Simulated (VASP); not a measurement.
Computed with PBE GGA, VASP's PBE PAW potentials (set 64) (plane waves; VASP).

Input for VASP

KPOINTS:
```
Regular mesh
0
Gamma
 1 1 1
```

### POSCAR
```
Ga31As32Si
1
   11.5222104212    -0.0000000000    -0.0000000000
   -0.0000000000    11.5222104212     0.0000000000
    0.0000000000     0.0000000000    11.5222104212
Ga As Si
31 32 1
Direct
  0.5000000000   0.0000000000   0.0000000000
  0.7500000000   0.2500000000   0.0000000000
  0.7500000000   0.0000000000   0.2500000000
  0.0000000000   0.0000000000   0.0000000000
  0.2500000000   0.2500000000   0.0000000000
  0.5000000000   0.5000000000   0.0000000000
  0.7500000000   0.7500000000   0.0000000000
  0.2500000000   0.0000000000   0.2500000000
  0.5000000000   0.2500000000   0.2500000000
  0.7500000000   0.5000000000   0.2500000000
  0.5000000000   0.0000000000   0.5000000000
  0.7500000000   0.2500000000   0.5000000000
  0.7500000000   0.0000000000   0.7500000000
  0.0000000000   0.5000000000   0.0000000000
  0.2500000000   0.7500000000   0.0000000000
  0.0000000000   0.2500000000   0.2500000000
  0.2500000000   0.5000000000   0.2500000000
  0.5000000000   0.7500000000   0.2500000000
  0.0000000000   0.0000000000   0.5000000000
  0.2500000000   0.2500000000   0.5000000000
  0.7500000000   0.7500000000   0.5000000000
  0.2500000000   0.0000000000   0.7500000000
  0.5000000000   0.2500000000   0.7500000000
  0.7500000000   0.5000000000   0.7500000000
  0.0000000000   0.7500000000   0.2500000000
  0.0000000000   0.5000000000   0.5000000000
  0.2500000000   0.7500000000   0.5000000000
  0.0000000000   0.2500000000   0.7500000000
  0.2500000000   0.5000000000   0.7500000000
  0.5000000000   0.7500000000   0.7500000000
  0.0000000000   0.7500000000   0.7500000000
  0.6250000000   0.1250000000   0.1250000000
  0.8750000000   0.3750000000   0.1250000000
  0.8750000000   0.1250000000   0.3750000000
  0.1250000000   0.1250000000   0.1250000000
  0.3750000000   0.3750000000   0.1250000000
  0.6250000000   0.6250000000   0.1250000000
  0.8750000000   0.8750000000   0.1250000000
  0.3750000000   0.1250000000   0.3750000000
  0.6254130000   0.3791350000   0.3785160000
  0.8750000000   0.6250000000   0.3750000000
  0.6250000000   0.1250000000   0.6250000000
  0.8750000000   0.3750000000   0.6250000000
  0.8750000000   0.1250000000   0.8750000000
  0.1250000000   0.6250000000   0.1250000000
  0.3750000000   0.8750000000   0.1250000000
  0.1250000000   0.3750000000   0.3750000000
  0.3759360000   0.6266890000   0.3753570000
  0.6250000000   0.8750000000   0.3750000000
  0.1250000000   0.1250000000   0.6250000000
  0.3760740000   0.3791450000   0.6264650000
  0.6228940000   0.6213760000   0.6265390000
  0.8750000000   0.8750000000   0.6250000000
  0.3750000000   0.1250000000   0.8750000000
  0.6250000000   0.3750000000   0.8750000000
  0.8750000000   0.6250000000   0.8750000000
  0.1250000000   0.8750000000   0.3750000000
  0.1250000000   0.6250000000   0.6250000000
  0.3750000000   0.8750000000   0.6250000000
  0.1250000000   0.3750000000   0.8750000000
  0.3750000000   0.6250000000   0.8750000000
  0.6250000000   0.8750000000   0.8750000000
  0.1250000000   0.8750000000   0.8750000000
  0.4995300000   0.4975620000   0.5034130000
```

### INCAR
```
NELM=100   # most electronic steps
ISIF=2   # forces and stress, cell fixed
LASPH=.TRUE.   # aspherical one-centre terms
NELMIN=4
GGA=PE
SYSTEM=Ga31As32Si
MAGMOM=64*0.0156
SIGMA=0.05
ALGO=Fast   # Davidson, then RMM-DIIS
PREC=Normal
ISYM=0
ISMEAR=0   # Gaussian
LCHARG=.FALSE.
ISPIN=2   # spin-polarised
EDIFFG=-0.03   # ionic stop
LORBIT=10
LMAXMIX=4   # l cut-off of mixed one-centre charges
ENCUT=400   # plane-wave cut-off (eV)
LREAL=Auto   # projection in real space or not
IBRION=2   # conjugate gradients
NELECT=259.0
NSW=60   # most ionic steps
LWAVE=.TRUE.
NUPDOWN=1
EDIFF=1E-5
```

POTCAR, in this order: Ga As Si (PBE.64 set). Program: vasp_gam.

Q: What will the output report for the number of irreducible k-points (NKPTS), largest plane-wave count, FFT grid (NGX, NGY, NGZ)?

A: 
```yaml
number of irreducible k-points (NKPTS): 1
largest_plane_wave_count: 13913
FFT grid (NGX, NGY, NGZ): 56 × 56 × 56
```

The cell is a supercell with a defect, built from GaAs (zinc blende): Si_Ga, charge -2.
